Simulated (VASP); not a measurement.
VASP runs on ZrCu (space group Pm-3m) share one base input (PBE GGA, plane waves, VASP's PBE PAW potentials (set 64)) and change the settings named in each case.

### INCAR
```
SYSTEM = ZrCu
PREC = Accurate
ENCUT = 400
EDIFF = 1E-6
NELM = 100
ALGO = Normal
LREAL = .FALSE.
LASPH = .TRUE.
ISMEAR = 1
SIGMA = 0.1
GGA = PE
LMAXMIX = 4
LWAVE = .FALSE.
LCHARG = .FALSE.
ISIF = 2
```

**POSCAR**
```
ZrCu
1.0
  3.2526600000   0.0000000000   0.0000000000
  0.0000000000   3.2526600000   0.0000000000
  0.0000000000   0.0000000000   3.2526600000
Zr Cu
1 1
direct
  0.5000000000   0.5000000000   0.5000000000
  0.0000000000   0.0000000000   0.0000000000
```

**KPOINTS**
```
Automatic mesh
0
G
  10 10 10
```

POTCAR, in this order: Zr_sv Cu (PBE.64 set). Program: vasp_std.

| change | E(σ→0) (eV/atom) | pressure (GPa) | −TS (eV) |
|---|---|---|---|
| base run | -6.2385 | 1.91 | 0.0012 |
| LDAU = .TRUE., LDAUJ = 0 0, LDAUL = -1 2, LDAUTYPE = 2, LDAUU = 0 1.0 | -6.0444 | … | 0.0015 |
| LDAU = .TRUE., LDAUJ = 0 0, LDAUL = -1 2, LDAUTYPE = 2, LDAUU = 0 2.0 | -5.8577 | 1.45 | 0.0013 |
| LDAU = .TRUE., LDAUJ = 0 0, LDAUL = -1 2, LDAUTYPE = 2, LDAUU = 0 3.0 | -5.6784 | 1.49 | 0.0006 |
| LDAU = .TRUE., LDAUJ = 0 0, LDAUL = -1 2, LDAUTYPE = 2, LDAUU = 0 4.0 | -5.5067 | 1.40 | -0.0002 |
| LDAU = .TRUE., LDAUJ = 0 0, LDAUL = -1 2, LDAUTYPE = 2, LDAUU = 0 5.0 | -5.3425 | 1.28 | -0.0010 |
| LDAU = .TRUE., LDAUJ = 0 0, LDAUL = -1 2, LDAUTYPE = 2, LDAUU = 0 6.0 | -5.1859 | 1.17 | -0.0016 |
| LDAU = .TRUE., LDAUJ = 0 0, LDAUL = -1 2, LDAUTYPE = 2, LDAUU = 0 8.0 | -4.8960 | 0.99 | -0.0021 |
| LDAU = .TRUE., LDAUJ = 0 0, LDAUL = -1 2, LDAUTYPE = 2, LDAUU = 0 5.0, LMAXMIX = 2 | -5.3425 | 1.28 | -0.0010 |

One entry is withheld; estimate it from the trend.

- LDAU = .TRUE., LDAUJ = 0 0, LDAUL = -1 2, LDAUTYPE = 2, LDAUU = 0 1.0, pressure (GPa): 1.74

Energies of different potentials or functionals have different zeros, and so do those at different U. The U acts on copper's nearly full d shell in a metal, which tests the setting and is no recommended treatment. All rows use one k-mesh, so the small rise in pressure from U = 2 to 3 eV may come from the mesh and smearing.

Left out are runs that ran out of time, are held back, or changed the cell or the kind of run, fixed moments of cells without a moment, rows past the twelfth, gaps on odd meshes, pressures of charged cells and columns that move by less than the noise.

The structure comes from a computed database's ZrCu entry (Pm-3m); how it stands against other phases isn't given here. The cell was not relaxed at this level. The electron count is odd and the run is not spin-polarised, which forces a metal.
